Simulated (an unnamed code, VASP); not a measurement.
# Cross-check of GePt between VASP and the unnamed code, part 2 of 2

Wanted: the spread between two codes on one cell, functional and k mesh. The cell is generated by rule, not measured, and may not be a known phase. The cell is taken from a series of runs on this material, whose earlier steps may have relaxed, scaled, displaced or heated it; both programs get it as it stands.

VASP 6.6.1 and the unnamed code.

So far: The starting structure; VASP: zone-centre phonons, PBE.

The structure was built from a prototype and need not be the compound's stable phase.

### Step 3. The unnamed code: zone-centre phonons, PBE

Level of this step: the unnamed code beside VASP: Kohn-Sham DFT, plane waves, PBE (unnamed code).

The unnamed code runs on its default PAW (the set named soft_2) files.

The same cell, functional, mesh and smearing now go to the unnamed code, which takes its cutoff from its data sets.

The input, input.yaml:

```yaml
crystal:
  lattice:
    - [3.9283139825, 2.8143e-06, 0.0]
    - [-1.9641594285, 3.4020182958, 0.0]
    - [0.0, 0.0, 6.680801802]
  atoms:
    - { symbol: Pt, position: [0.3333333333, 0.6666666667, 0.0037945852] }
    - { symbol: Pt, position: [0.6666666667, 0.3333333333, 0.5037945852] }
    - { symbol: Ge, position: [0.3333333333, 0.6666666667, 0.3712054148] }
    - { symbol: Ge, position: [0.6666666667, 0.3333333333, 0.8712054148] }
kpoints:
  mp_grid: { grid: [12, 12, 6] }
hamiltonian:
  xc: pbe
scf:
  occupations: { method: methfessel_paxton, width: 0.2 }
output:
  eigenvalues: true
phonons:
  method: dfpt
```

Started as:

```console
$ dft run input.yaml --threads 4 --pin off --max-ram 7168MiB --backend cpu --events-out ev --progress --plain --runs-dir out
```

Numbers of over 12 decimals in the logs are rounded to 6 here.

The program printed:

```text
Engine: dft, aarch64-unknown-linux-gnu
Pseudopotentials: kind: paw
Pseudopotential: Pt, paw, valence charge 18, recommended cutoff 420 eV (normal), Pt.paw
Pseudopotential: Ge, paw, valence charge 14, recommended cutoff 420 eV (normal), Ge.paw
Functional definition: PBE
  parameter kappa = 0.804
  parameter beta = 0.066725
  exchange = pbe_x(kappa = kappa, mu = beta*pi^2/3)
  correlation = pbe_c(beta = beta)
Crystal: 4 atoms, lattice volume = 89.284 Å³
Basis set: ecut = 420 eV, 1763 PW (Γ), exchange–correlation on 54×54×96 points (8 copies of the dense FFT grid, shifted against one another)
Bands: 39, of which v1, the nominal top of the filled ones, is band 32 counted from 1 (31 counted from 0)
Symmetry: 12 space group operations
k-points: 242 of 864 (irreducible under 2 space group operations, time reversal used)
Non-local potential: Pt, projectors of the file, l = 0: 3, l = 1: 2, l = 2: 2, l = 3: 1
Non-local potential: Ge, projectors of the file, l = 0: 2, l = 1: 2, l = 2: 3, l = 3: 1
PAW form: soft (Blöchl's): semilocal exchange-correlation on the pseudo side does not see the compensation charge
PAW one-centre angular grid: Pt, 590 points (default); XC on 64 Gauss nodes
PAW one-centre angular grid: Ge, 590 points (default); XC on 64 Gauss nodes
Initial density: superposition of atomic densities (neutral atoms: chi_scale 0, normalization atom), corrected by the library's trained network
Initial wavefunctions: pseudopotential atomic-orbital guess
Functional: x = pbe(κ = 0.804, μ = 0.219515), c = pbe(β = 0.066725)
SCF iter   1: F=—  HF=-33636.782124 eV  |F-HF|=—  |Δ(HF+E_count)|=         —  Δρ=2.43e-3  dr2=1.55e-3  ethr=1.77e-3  ⟨swp⟩=5.2  Hψ=33521  notcnv=0
preconditioner: auto → LDOS  [metal: Δε(μ)=0.018 eV  Ē_g=16.702 eV  σ=0.200 eV  W_gap=0.08  n_scr=22 (ndim 8)  ℏωp=27.2 eV  f_vac=0.047  D(μ)=1.47/eV (n_scr^D=2)  β→1.0]
SCF iter   2: F=—  HF=-33636.784613 eV  |F-HF|=—  |Δ(HF+E_count)|=   2.49e-3  S|Δr|=    0.00e0  Δρ=5.53e-4  dr2=3.53e-4  ethr=2.42e-6  ⟨swp⟩=2.9  Hψ=20445  notcnv=0
SCF iter   3: F=—  HF=-33636.784564 eV  |F-HF|=—  |Δ(HF+E_count)|=   4.93e-5  S|Δr|=    0.00e0  Δρ=3.14e-4  dr2=1.28e-4  ethr=5.51e-7  ⟨swp⟩=2.0  Hψ=16133  notcnv=0
SCF iter   4: F=—  HF=-33636.784529 eV  |F-HF|=—  |Δ(HF+E_count)|=   3.45e-5  S|Δr|=    0.00e0  Δρ=8.35e-5  dr2=9.28e-6  ethr=1.99e-7  ⟨swp⟩=2.0  Hψ=12044  notcnv=0
SCF iter   5: F=—  HF=-33636.784525 eV  |F-HF|=—  |Δ(HF+E_count)|=   4.61e-6  S|Δr|=    0.00e0  Δρ=2.35e-5  dr2=6.36e-7  ethr=1.45e-8  ⟨swp⟩=2.1  Hψ=13485  notcnv=0
SCF iter   6: F=—  HF=-33636.784528 eV  |F-HF|=—  |Δ(HF+E_count)|=   3.22e-6  S|Δr|=    0.00e0  Δρ=3.57e-6  dr2=1.26e-8  ethr=9.94e-10  ⟨swp⟩=2.1  Hψ=13042  notcnv=0
SCF iter   7: F=—  HF=-33636.784528 eV  |F-HF|=—  |Δ(HF+E_count)|=   9.14e-9  S|Δr|=    0.00e0  Δρ=1.80e-6  dr2=2.94e-9  ethr=1.96e-11  ⟨swp⟩=2.0  Hψ=15284  notcnv=0
SCF iter   8: F=—  HF=-33636.784528 eV  |F-HF|=—  |Δ(HF+E_count)|=   1.18e-9  S|Δr|=    0.00e0  Δρ=2.69e-7  dr2=3.95e-11  ethr=4.60e-12  ⟨swp⟩=2.0  Hψ=14868  notcnv=0
SCF iter   9: F=-33636.784528 eV  HF=-33636.784528 eV  |F-HF|=0.00e0  |Δ(HF+E_count)|=  4.37e-11  S|Δr|=    0.00e0  Δρ=6.20e-8  dr2=2.99e-12  ethr=1.00e-12  ⟨swp⟩=9.7  Hψ=42048  notcnv=0
SCF 1 converged in 9 iterations: F = -33636.784528 eV  dr2 = 2.99e-12
  greatest PAW one-centre occupation: 1.000 electrons in one spin orbital (limit 2), on the Pt atom at site 0 (counted from 0), in its partial waves of l = 0
DFPT response loops at Γ: preconditioner auto → Kerker (q_TF=auto, 2.581 Å⁻¹) (partly filled bands, converged f_vac=0.045); β = 1.00, the filter's whole step (`scf.mixing.beta` (0.50) is not read by the response loops under this deck's `scf.mixing.preconditioner`; to damp them name `kerker` or `kerker_dos`, under which they read `scf.mixing.beta`, and type it under 1.00, their step now; both keys bind the ground state too); Broyden in place of MSR1
SCF converged after 9 iterations
Stability not checked: this state was not tested for a lower state beside it, because cold or Methfessel-Paxton smearing, or corrected tetrahedra, fill the levels in a way that the test cannot read (fill_not_monotonic; see scf.lower_state_search)
Free energy (F): -33636.784528 eV
Harris-Foulkes:  -33636.784528 eV  (|F-HF|=0.00e0)
Internal energy: -33636.783991 eV  (E = F + TS)
E sigma→0 (E₀):  -33636.784394 eV
Entropy (-TS):   -0.000536 eV (-0.134 meV/atom)
Fermi energy:    11.310274 eV
Step filling:    the computed levels leave a gap of 0.0000 eV = 0.0 smearing widths at the electron count; against every level under it full and every level over it empty, smearing changes F+E_penalty+E_count by -0.577 meV and its σ→0 estimate by -0.443 meV
--- Per-component energies (eV) ---
  E_band       = -907.670527
  E_kinetic    = 1499.007378
  E_local      = -9545.256765  (includes V_loc(G=0)·N_el)
  E_nonlocal   = 1236.381541
  E_hartree    = 3919.984115
  E_xc         = -673.762605
  E_vxc        = -733.324771  (∫ρ·V_xc dr)
  E_paw        = -22948.319632  (= ΣΔE_a)
  E_vpaw       = -1204.447224  (= ΣTr[D̂ρ^β])
  E_aug_tail   = 0.001068  (compensation charges beyond the density's cutoff)
  E_ewald      = -7124.819091
  E_smearing   = -0.000536  (= −TS)
  E_closure    = 0.000000  (closes the sum)
  Σ components = -33636.784528   (vs F -33636.784528, Δ=0.00e0)
--- Band table (eV; the first three rows and the last of 242) ---
  k-point 0: bands = [... 28 lower, 8.6006, 8.6006, 8.8891, 14.6499, 14.6499, 15.6531, 16.4842, 16.8423, ... 3 higher]
  k-point 1: bands = [... 28 lower, 8.5859, 8.5859, 9.3560, 14.7570, 14.7570, 14.8329, 16.7830, 16.7830, ... 3 higher]
  k-point 2: bands = [... 28 lower, 8.5367, 8.5367, 10.4649, 13.4245, 15.0725, 15.0725, 16.1861, 16.1861, ... 3 higher]
  k-point 241: bands = [... 28 lower, 8.8292, 8.8292, 9.9529, 9.9529, 11.7126, 11.7126, 13.1596, 13.1596, ... 3 higher]
--- Phonons (Γ-DFPT): 4 representative perturbations + reference, on 242 of 864 k-points (Σ response iterations 14) ---
  k mesh reduced under 2 symmetry operations, with k and −k counted as one. Each operation leaves every solved perturbation unchanged. A smaller set is not used because it would not reduce the number of displacements times k-points to solve
  ASR residual: 9.565e-5 → 0.000e0 eV/Å²; symmetrization residual: 3.069e-4 eV/Å²
  ASR residual per site (eV/Å²): 6.25e-5 6.25e-5 9.56e-5 9.56e-5
  Γ frequencies (cm⁻¹): 0.00 0.00 0.00 11.00 11.00 113.27 202.96 209.80 209.80 216.01 216.01 221.96
  non-analytic LO–TO correction: not included (Born effective charges unavailable; polar crystals: no LO–TO splitting at Γ)
```

The job ended after 2.2 min (4 threads of Arm Neoverse V1, shared host; peak memory 2.5 GiB).

### Step 4. Comparison

Known differences besides the potentials themselves: the data sets hold 64 valence electrons in the unnamed code (on its default PAW (the set named soft_2) files) and 48 in VASP; the cutoff is 420 eV in the unnamed code and 500 eV in VASP. Total energies have different zeros and are not compared.

Both answers:

```tsv
quantity	unnamed code	VASP	difference
optical mode 1 to 2 (cm⁻¹)	11.0	13.0	-2.0
optical mode 3 (cm⁻¹)	113.3	113.5	-0.23 %
optical mode 4 (cm⁻¹)	203.0	202.6	+0.20 %
optical mode 5 to 6 (cm⁻¹)	209.8	211.2	-0.68 %
optical mode 7 to 8 (cm⁻¹)	216.0	217.3	-0.59 %
optical mode 9 (cm⁻¹)	222.0	222.7	-0.32 %
```

Modes are paired by rising frequency, not by their patterns, so a pair may set unlike modes beside each other; they are those without the splitting of longitudinal modes.

### Step 5. Outcome

* r.m.s. difference of the optical zone-centre modes, each program's sorted by frequency (zone-centre phonons, PBE): 1.3 cm⁻¹
* difference in optical mode 5 to 6 (zone-centre phonons, PBE): -0.7 %

The r.m.s. difference of the optical zone-centre modes, each program's sorted by frequency is 1.3 cm⁻¹ (zone-centre phonons, PBE). The data sets hold unlike numbers of valence electrons (64 in the unnamed code and 48 in VASP), so part of the differences may come from the potentials. Among the rows given in per cent, the largest difference of the zone-centre phonons, PBE pair is in optical mode 5 to 6, -0.7 %. How closely two codes agree says nothing of how well the functional describes the real material.

[Lines on the potential files, build, host, timing and source positions are cut from VASP's logs without a mark.]

[Logs are printed without paths, hosts, clocks, repeated set-up lines and the standing remarks that a program may print on its own settings, such as how far it seeks lower states.]

[Hosts, paths, dates, database ids (printed as entryN), source tags and the programs' standing remarks are cut or masked in the printed files.]

[VASP runs that did not converge can be left out without a line of their own.]
